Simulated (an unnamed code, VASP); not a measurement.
**AlCl: VASP beside the unnamed code**

```
Al Cl
1.0
     0.00000    2.84863    2.84863
     2.84863    0.00000    2.84863
     2.84863    2.84863    0.00000
Al Cl
1 1
Cartesian
  2.8486 2.8486 2.8486
  0.0000 0.0000 0.0000
```

The cell was built by a generator and needn't be a form met in nature.

Alike in both runs: task relaxation of cell and atoms; functional PBE; dispersion D4; k mesh 8 × 8 × 8; occupations fermi-dirac, width 0.05 eV; no spin polarisation.

|  | VASP | unnamed code |
| --- | --- | --- |
| version | VASP 6.6.1 | unnamed code |
| potentials or method | VASP PAW PBE potentials, release 64 (Al, Cl) | unnamed-code PAW |
| plane-wave cutoff (eV) | 600 | 420 |
| valence electrons in the cell | 10 | 10 |

|  | VASP | unnamed code | unnamed code less VASP |
| --- | --- | --- | --- |
| gap on the k mesh at the Fermi level, each at its own relaxed structure (eV) | 0.54 | 0.54 | +0.002 |
| relaxed volume (Å³/atom) | 27.81 | 27.84 | +0.030 |
| relaxed cell length with the largest relative difference (Å) | 4.285 | 4.286 | +0.0015 |
| energy change over the relaxation (meV/atom) | -149 | -149 | -0.1 |

Caveats: the volume moved by over 15 %; the plane-wave basis is chosen anew once the cell has moved, so the energies of steps on either side of that aren't comparable (unnamed code). A k mesh can miss the band edges. Expect the measured gap to be larger: semilocal functionals such as PBE lack the derivative discontinuity.

Cost of the runs:

|  | VASP | unnamed code |
| --- | --- | --- |
| wall time | not given | 5.1 s |
| run on | 1 core | 2 threads |
| processor | Intel Xeon Platinum 8488C (Sapphire Rapids) | Arm Neoverse V1 |
| launch command | `mpirun -np 1 vasp_std > vasp.out` | `dft run input.yaml --threads 2 --pin off --max-ram 5632MiB --backend cpu --events-out ev --progress --plain --runs-dir out` |

Each time is that of a single run on a shared host, so it is rough. The unnamed code's time covers its whole relaxation, of 8 steps. The unnamed code was a development build. These times show the scale of the cost.
